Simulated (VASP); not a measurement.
# Be3N2 (P-4m2) in VASP: single point with PBE

Aim: the single point of Be3N2 with PBE.

Program: VASP 6.6.1. These are calculated values, not measurements. Logs are shortened: lines on timing, memory, paths and dates and some standing lists are left out, and cuts for length are marked.

### Step 1. The cell of the first run

The structure is tetragonal, space group P-4m2 (No. 115). Conventional cell: a = 2.886 Å, b = 2.886 Å, c = 4.169 Å, α = 90.00°, β = 90.00°, γ = 90.00°. Be (site symmetry -4m2) has 4 N at 1.84 Å and 2 Be at 2.08 Å within 2.4 Å. Be (site symmetry -4m2) has 4 N at 1.73 Å and 4 Be at 2.04 Å within 2.3 Å. Be (site symmetry -4m2) has 4 N at 1.73 Å and 6 Be at 2.04 to 2.08 Å within 2.3 Å. Within 2.3 Å of N (site symmetry 2mm) lie 6 Be at 1.73 to 1.84 Å.

### Step 2. Single point, PBE (atoms taken out)

Contents of INCAR:

```
SYSTEM = Be3N2
ALGO = Normal ; EDIFF = 1E-6
ENCUT = 600 ; GGA = PE
GGA_COMPAT = .False. ; ISIF = 2
ISMEAR = 0 ; LASPH = .True.
LCHARG = .False. ; LREAL = .False.
LWAVE = .False. ; NBANDS = 16
NELM = 120 ; PREC = Accurate
SIGMA = 0.1
```

Contents of KPOINTS:

```
k-points
0
Gamma
  6 6 4
  0 0 0
```

Contents of POSCAR:

```
Be3N2
1.0
    2.8855178370      0.0000000000      0.0000000000
    0.0000000000      2.8855178370      0.0000000000
    0.0000000000      0.0000000000      4.1687051934
Be N
3 2
Direct
    0.0000000000      0.0000000000      0.0000000000
    0.5000000000      0.5000000000      0.5000000000
    0.0000000000      0.0000000000      0.5000000000
    0.5000000000      0.0000000000      0.7278606427
    0.0000000000      0.5000000000      0.2721393573
```

Potentials or basis: VASP PAW PBE potentials, release 64 (Be, N).

On the command line:

```sh
$ cat potpaw_PBE.64/Be/POTCAR potpaw_PBE.64/N/POTCAR > POTCAR
$ mpirun -np 1 vasp_std > vasp.out
```

OUTCAR:

```text
SYSTEM = Be3N2
   EDIFF = 1E-6
   ENCUT = 600
   GGA = PE
   ISIF = 2
   ISMEAR = 0
   LASPH = .True.
   LREAL = .False.
   NELM = 120
   PREC = Accurate

 ion  position               nearest neighbor table
   1  0.000  0.000  0.000-   4 1.84   5 1.84   5 1.84   4 1.84   3 2.08   3 2.08
   2  0.500  0.500  0.500-   4 1.73   5 1.73   4 1.73   5 1.73   3 2.04   3 2.04   3 2.04   3 2.04

   3  0.000  0.000  0.500-   4 1.73   5 1.73   5 1.73   4 1.73   2 2.04   2 2.04   2 2.04   2 2.04
                             1 2.08   1 2.08
   4  0.500  0.000  0.728-   2 1.73   3 1.73   2 1.73   3 1.73   1 1.84   1 1.84
   5  0.000  0.500  0.272-   2 1.73   3 1.73   3 1.73   2 1.73   1 1.84   1 1.84

  LATTYP: Found a simple tetragonal cell.
 ALAT       =     2.8855178370
 C/A-ratio  =     1.4446991593

  Lattice vectors:

 A1 = (   2.8855178370,   0.0000000000,   0.0000000000)
 A2 = (   0.0000000000,   2.8855178370,   0.0000000000)
 A3 = (   0.0000000000,   0.0000000000,   4.1687051934)

Analysis of symmetry for initial positions (statically):
=====================================================================
 Subroutine PRICEL returns:
 Original cell was already a primitive cell.

 Routine SETGRP: Setting up the symmetry group for a
 simple tetragonal supercell.

 Subroutine GETGRP returns: Found  8 space group operations
 (whereof  8 operations were pure point group operations)
 out of a pool of 16 trial point group operations.

The static configuration has the point symmetry D_2d.

Analysis of symmetry for dynamics (positions and initial velocities):
=====================================================================
 Subroutine PRICEL returns:
 Original cell was already a primitive cell.

 Routine SETGRP: Setting up the symmetry group for a
 simple tetragonal supercell.

 Subroutine GETGRP returns: Found  8 space group operations
 (whereof  8 operations were pure point group operations)
 out of a pool of 16 trial point group operations.

The dynamic configuration has the point symmetry D_2d.

 Subroutine INISYM returns: Found  8 space group operations
 (whereof  8 operations are pure point group operations),
 and found     1 'primitive' translations

----------------------------------------------------------------------------------------

                                     Primitive cell

  volume of cell :      34.7095

  direct lattice vectors                    reciprocal lattice vectors
     2.885517837  0.000000000  0.000000000     0.346558246  0.000000000  0.000000000
     0.000000000  2.885517837  0.000000000     0.000000000  0.346558246  0.000000000
     0.000000000  0.000000000  4.168705193     0.000000000  0.000000000  0.239882638

  length of vectors
     2.885517837  2.885517837  4.168705193     0.346558246  0.346558246  0.239882638

  position of ions in fractional coordinates (direct lattice)
     0.000000000  0.000000000  0.000000000
     0.500000000  0.500000000  0.500000000
     0.000000000  0.000000000  0.500000000
     0.500000000  0.000000000  0.727860643
     0.000000000  0.500000000  0.272139357

  ion indices of the primitive-cell ions
   primitive index   ion index
                 1           1
                 2           2
                 3           3
                 4           4
                 5           5

----------------------------------------------------------------------------------------

 KPOINTS: k-points

Automatic generation of k-mesh.
 Grid dimensions read from file:
 generate k-points for:    6    6    4

 Generating k-lattice:

  Cartesian coordinates                     Fractional coordinates (reciprocal lattice)
     0.057759708  0.000000000  0.000000000     0.166666667  0.000000000  0.000000000
     0.000000000  0.057759708  0.000000000     0.000000000  0.166666667  0.000000000
     0.000000000  0.000000000  0.059970660     0.000000000  0.000000000  0.250000000

  Length of vectors
     0.057759708  0.057759708  0.059970660

  Shift w.r.t. Gamma in fractional coordinates (k-lattice)
     0.000000000  0.000000000  0.000000000

 Subroutine IBZKPT returns following result:
 ===========================================

 Found     30 irreducible k-points:

 Following reciprocal coordinates:
            Coordinates               Weight
  0.000000  0.000000  0.000000      1.000000
  0.166667  0.000000  0.000000      4.000000
  0.333333  0.000000  0.000000      4.000000
  0.500000  0.000000  0.000000      2.000000
  0.166667  0.166667  0.000000      4.000000
  0.333333  0.166667  0.000000      8.000000
[... 16 lines left out ...]
  0.333333  0.000000  0.500000      4.000000
  0.500000  0.000000  0.500000      2.000000
 [... further k-points ...]
   k-points           NKPTS =     30   k-points in BZ     NKDIM =     30   number of bands    NBANDS=     16
   number of dos      NEDOS =    301   number of ions     NIONS =      5
   total plane-waves  NPLWV =  20736
   dimension x,y,z NGX =    24 NGY =   24 NGZ =   36
   dimension x,y,z NGXF=    48 NGYF=   48 NGZF=   72
   ions per type =               3   2
   NGX,Y,Z   is equivalent  to a cutoff of  13.83, 13.83, 14.36 a.u.
   NGXF,Y,Z  is equivalent  to a cutoff of  27.65, 27.65, 28.71 a.u.
 SYSTEM =  Be3N2
   PREC   = accura    normal or accurate (medium, high low for compatibility)
   ISTART =      0    job   : 0-new  1-cont  2-samecut
   ICHARG =      2    charge: 1-file 2-atom 10-const
   ISPIN  =      1    spin polarized calculation?
   LNONCOLLINEAR =      F non collinear calculations
   LSORBIT =      F    spin-orbit coupling
   LASPH  =      T    aspherical Exc in radial PAW
   ENCUT  =  600.0 eV  44.10 Ry    6.64 a.u.   5.76  5.76  8.33*2*pi/ulx,y,z
   NELM   =    120;   NELMIN=  2; NELMDL= -5     # of ELM steps
   EDIFF  = 0.1E-05   stopping-criterion for ELM
   LREAL  =      F    real-space projection
   EDIFFG = 0.1E-04   stopping-criterion for IOM
   NSW    =      0    number of steps for IOM
   IBRION =     -1    ionic relax: 0-MD 1-quasi-New 2-CG
   NFREE  =      0    steps in history (QN), initial steepest desc. (CG)
   ISIF   =      2    stress and relaxation
   ISYM   =      2    0-nonsym 1-usesym 2-fastsym
   POTIM  = 0.5000    time-step for ionic-motion
   TEBEG  =    0.0;   TEEND  =   0.0 temperature during run
   PSTRESS=    0.0 pullay stress
   NELECT =      16.0000    total number of electrons
   NUPDOWN=      -1.0000    fix difference up-down
   EMIN   =  10.00;   EMAX   =-10.00  energy-range for DOS
   EFERMI =   0.00;   METHOD = LEGACY
   ISMEAR =     0;   SIGMA  =   0.10  broadening in eV -4-tet -1-fermi 0-gaus
   EFERMI_NEDOS =   21; number of points for ismear=-14 and -15
   IALGO  =     38    algorithm
   IMIX   =      4    mixing-type and parameters
     AMIX     =   0.40;   BMIX     =  1.00
     AMIX_MAG =   1.60;   BMIX_MAG =  1.00
  volume/ion in A,a.u.               =       6.94        46.85
  Fermi-wavevector in a.u.,A,eV,Ry     =   1.264635  2.389814 21.759826  1.599302
  Thomas-Fermi vector in A             =   2.397930
   LORBIT       =      0    0 simple, 1 ext, 2 COOP (PROOUT), +10 PAW based schemes
   GGA     = PE    functional components
   LHFCALC =     F    Hartree Fock is set to
   AEXX    =    0.0000 exact exchange contribution
   IVDW    =     0    specifies the selected vdW correction
   LEPSILON=     F    determine dielectric tensor
   LRPA    =     F    only Hartree local field effects (RPA)
 non-spin polarized calculation
 Gauss-broadening in eV      SIGMA  =   0.10
  energy-cutoff  :      600.00
  volume of cell :       34.71
 maximum number of plane-waves:      1192
 NGX is ok and might be reduce to    24
   NGX = 11   NGY = 11   NGZ = 17

 number of electron      15.9999996 magnetization

 Free energy of the ion-electron system (eV)
  ---------------------------------------------------
  ext. energy  EPLUGINS =         0.00000000
  ---------------------------------------------------
  free energy    TOTEN  =       -32.60495371 eV

  energy without entropy =      -32.60495371  energy(sigma->0) =      -32.60495371

 E-fermi :   6.0204     XC(G=0): -11.2221

 val. band max:        5.5582374065   @ k =   0.0000   0.0000   0.0000
 cond. band min:       9.0419406079   @ k =   0.0000   0.0000   0.0000
 fundamental gap:      3.4837032014
 Fermi energy:         6.0204324145

 k-point     1 :       0.0000    0.0000    0.0000
  band No.  band energies     occupation
      1     -10.8289      2.00000
      2      -7.9668      2.00000
      3       0.2282      2.00000
      4       1.6313      2.00000
      5       1.6313      2.00000
      6       5.1050      2.00000
[... 8 lines left out ...]
     15      20.5817      0.00000
     16      20.5817      0.00000

 k-point     2 :       0.1667    0.0000    0.0000
  band No.  band energies     occupation
      1     -10.5623      2.00000
      2      -7.9254      2.00000
      3       0.4271      2.00000
      4       0.4600      2.00000
      5       1.9292      2.00000
      6       4.1595      2.00000
[... 8 lines left out ...]
     15      19.6374      0.00000
     16      20.0410      0.00000

 k-point     3 :       0.3333    0.0000    0.0000
  band No.  band energies     occupation
      1      -9.8180      2.00000
      2      -8.0738      2.00000
      3      -0.8745      2.00000
      4       1.0509      2.00000
      5       1.9476      2.00000
      6       2.7189      2.00000
[... 8 lines left out ...]
     15      17.9280      0.00000
     16      19.1730      0.00000
[... 362 lines left out ...]
 k-point    23 :       0.3333    0.0000    0.5000
  band No.  band energies     occupation
      1      -9.3805      2.00000
      2      -8.5022      2.00000
      3      -1.5920      2.00000
      4      -0.1460      2.00000
      5       3.0714      2.00000
      6       3.8451      2.00000
[... 8 lines left out ...]
     15      17.2289      0.00000
     16      18.0122      0.00000

 k-point    24 :       0.5000    0.0000    0.5000
  band No.  band energies     occupation
      1      -8.7846      2.00000
      2      -8.5717      2.00000
      3      -2.0400      2.00000
      4      -1.3430      2.00000
      5       3.5338      2.00000
      6       3.9722      2.00000
[... 8 lines left out ...]
     15      16.9234      0.00000
     16      17.3002      0.00000

 [... further k-points ...]

------------------------ aborting loop because EDIFF is reached ----------------------------------------

  FORCE on cell =-STRESS in cart. coord.  units (eV):
  Direction    XX          YY          ZZ          XY          YZ          ZX
  --------------------------------------------------------------------------------------
  -------------------------------------------------------------------------------------
  Total        0.0147100      0.0147100      0.0334620      0.0000000      0.0000000      0.0000000
  in kB        0.6790094      0.6790094      1.5445929      0.0000000      0.0000000      0.0000000
  external PRESSURE =       0.9675372 kB  Pullay stress =       0.0000000 kB

 VOLUME and BASIS-vectors are now :
 -----------------------------------------------------------------------------
  energy-cutoff  :      600.00
  volume of cell :       34.71
      direct lattice vectors                 reciprocal lattice vectors
     2.885517837  0.000000000  0.000000000     0.346558246  0.000000000  0.000000000
     0.000000000  2.885517837  0.000000000     0.000000000  0.346558246  0.000000000
     0.000000000  0.000000000  4.168705193     0.000000000  0.000000000  0.239882638

 POSITION                                       TOTAL-FORCE (eV/Angst)
 -----------------------------------------------------------------------------------
      0.00000      0.00000      0.00000        -0.000000      0.000000      0.000000
      1.44276      1.44276      2.08435        -0.000000     -0.000000      0.000000
      0.00000      0.00000      2.08435        -0.000000      0.000000      0.000000
      1.44276      0.00000      3.03424         0.000000      0.000000      0.023283
      0.00000      1.44276      1.13447         0.000000      0.000000     -0.023283
 -----------------------------------------------------------------------------------
    total drift:                                0.000000      0.000000     -0.000000

  FREE ENERGIE OF THE ION-ELECTRON SYSTEM (eV)
  ---------------------------------------------------
  free  energy   TOTEN  =       -32.6049537071 eV

  energy  without entropy=      -32.6049537071  energy(sigma->0) =      -32.60495371
```

Run time: 15 s. Hardware: 1 thread of Intel Xeon (Emerald Rapids), shared host; peak memory 0.15 GiB.

Results:

```yaml
Free_energy: -32.6050 eV
Pressure: 0.1 GPa
Largest_force: 0.023 eV/Å
Band_gap_on_the_k_mesh: 3.48 eV
```

Forces on the atoms (eV/Å):
```
Be   0.000  0.000  0.000
Be   0.000  0.000  0.000
Be   0.000  0.000  0.000
N    0.000  0.000  0.023
N    0.000  0.000 -0.023
```

Stress tensor (GPa, compression positive):
```
0.07 0.00 0.00
0.00 0.07 0.00
0.00 0.00 0.15
```

Levels at points of the mesh, in eV from the valence-band top:
```csv
k point,band 5,band 6,band 7,band 8,band 9,band 10,band 11,band 12
"(0.00, 0.00, 0.00)",-3.93,-0.45,0.00,0.00,3.48,6.21,9.12,9.15
"(0.50, 0.00, 0.00)",-3.34,-3.08,-2.15,-1.00,7.39,8.46,9.83,10.84
"(0.50, 0.50, 0.00)",-4.81,-3.37,-3.37,-2.37,3.51,3.51,9.53,10.79
"(0.00, 0.00, 0.50)",-3.18,-2.75,-1.04,-1.04,5.62,6.07,9.09,10.97
"(0.50, 0.00, 0.50)",-2.02,-1.59,-0.94,-0.81,7.84,8.28,8.67,9.08
"(0.50, 0.50, 0.50)",-4.39,-4.39,-4.11,-3.46,7.23,7.23,10.79,10.79
```

Caveat: the cell differs from its parent crystal (atoms taken out).
